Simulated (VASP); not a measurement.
Something may be wrong with this VASP 6.6.1 calculation of NaHg.

The input INCAR:

```
SYSTEM = NaHg
ALGO = Normal ; EDIFF = 1E-7
EDIFFG = -0.01 ; ENCUT = 500
GGA = BF ; GGA_COMPAT = .FALSE.
IBRION = 2 ; ISIF = 2
ISMEAR = -1 ; LASPH = .TRUE.
LCHARG = .FALSE. ; LORBIT = 11
LREAL = .FALSE. ; LSORBIT = .TRUE.
LUSE_VDW = .TRUE. ; LWAVE = .FALSE.
MAGMOM = 0 0 0 0 0 0 ; NELM = 89
NSW = 30 ; PREC = Accurate
SIGMA = 0.05 ; ZAB_VDW = -1.8867
```

KPOINTS

```
k-points
0
G
  1 1 1
  0 0 0
```

POSCAR

```
NaHg
1.0
    3.7783929459      0.0000000000      0.0000000000
    0.0000000000      3.7783929459      0.0000000000
    0.0000000000      0.0000000000      3.4619326779
Na Hg
1 1
Selective dynamics
Direct
    0.0000000000      0.0000000000      0.0000000000  F F F
    0.5000000000      0.5000000000      0.0000000000  T T T
```

Potentials or basis: VASP PAW PBE potentials, release 54 (Na, Hg).

Launch:

```sh
$ cat potpaw_PBE.54/Na/POTCAR potpaw_PBE.54/Hg/POTCAR > POTCAR
$ mpirun -np 1 vasp_ncl > vasp.out
```

OUTCAR:

```text
SYSTEM = NaHg
   EDIFF = 1E-7
   EDIFFG = -0.01
   ENCUT = 500
   GGA = BF
   IBRION = 2
   ISIF = 2
   ISMEAR = -1
   LASPH = .TRUE.
   LORBIT = 11
   LREAL = .FALSE.
   LSORBIT = .TRUE.
   NELM = 89
   NSW = 30
   PREC = Accurate

 ion  position               nearest neighbor table
   1  0.000  0.000  0.000-   2 2.67   2 2.67   2 2.67   2 2.67
   2  0.500  0.500  0.000-   1 2.67   1 2.67   1 2.67   1 2.67

  LATTYP: Found a simple tetragonal cell.
 ALAT       =     3.7783929459
 C/A-ratio  =     0.9162447441
[... 269 lines left out ...]
    -0.0558691    -0.0138388     0.0000000    -0.0138388     0.0000000
 l=   3
     0.0000000     0.0000000     0.0000000     0.0000000     0.0000000     0.0000000     0.0000000
     0.0000000     0.0000000     0.0000000     0.0000000     0.0000000     0.0000000     0.0000000
     0.0000000     0.0000000     0.0000000     0.0000000     0.0000000     0.0000000     0.0000000
     0.0000000     0.0000000     0.0000000     0.0000000     0.0000000     0.0000000     0.0000000
     0.0000000     0.0000000     0.0000000     0.0000000     0.0000000     0.0000000     0.0000000
     0.0000000     0.0000000     0.0000000     0.0000000     0.0000000     0.0000000     0.0000000
     0.0000000     0.0000000     0.0000000     0.0000000     0.0000000     0.0000000     0.0000000

 total charge

# of ion       s       p       d       tot
------------------------------------------
    1        0.122   0.101   0.000   0.224
    2        0.841   0.365   9.306  10.512
--------------------------------------------------
tot          0.963   0.467   9.306  10.736

 magnetization (x)

# of ion       s       p       d       tot
------------------------------------------
    1        0.000   0.000   0.000   0.000
    2        0.000   0.000   0.000   0.000
--------------------------------------------------
tot          0.000   0.000   0.000   0.000

 magnetization (y)

# of ion       s       p       d       tot
------------------------------------------
    1       -0.000  -0.000   0.000  -0.000
    2        0.000   0.000   0.000   0.000
--------------------------------------------------
tot         -0.000  -0.000   0.000  -0.000

 magnetization (z)

# of ion       s       p       d       tot
------------------------------------------
    1        0.000   0.000   0.000   0.000
    2        0.000   0.000  -0.000  -0.000
--------------------------------------------------
tot          0.000   0.000  -0.000   0.000
```

On the terminal:

```text
POSCAR found type information on POSCAR NaHg
 POSCAR found :  2 types and       2 ions
[... 38 lines left out ...]
 search vector abs. value=  0.100E-09
 reached required accuracy - stopping structural energy minimisation
```

**Question.** Diagnose the run.

**Answer.** The run converged. The input holds a flaw that was put in on purpose: one k point for a small cell (k = 1 × 1 × 1). The program doesn't stop on it, so the numbers can't be trusted though the run ends normally.

The BEEF-vdW relaxation with spin-orbit coupling behind this (2 atoms in its input) took 65 s of wall time on one MPI rank of Intel Xeon Platinum 8488C (Sapphire Rapids). The host was shared with other jobs, which can slow a run.
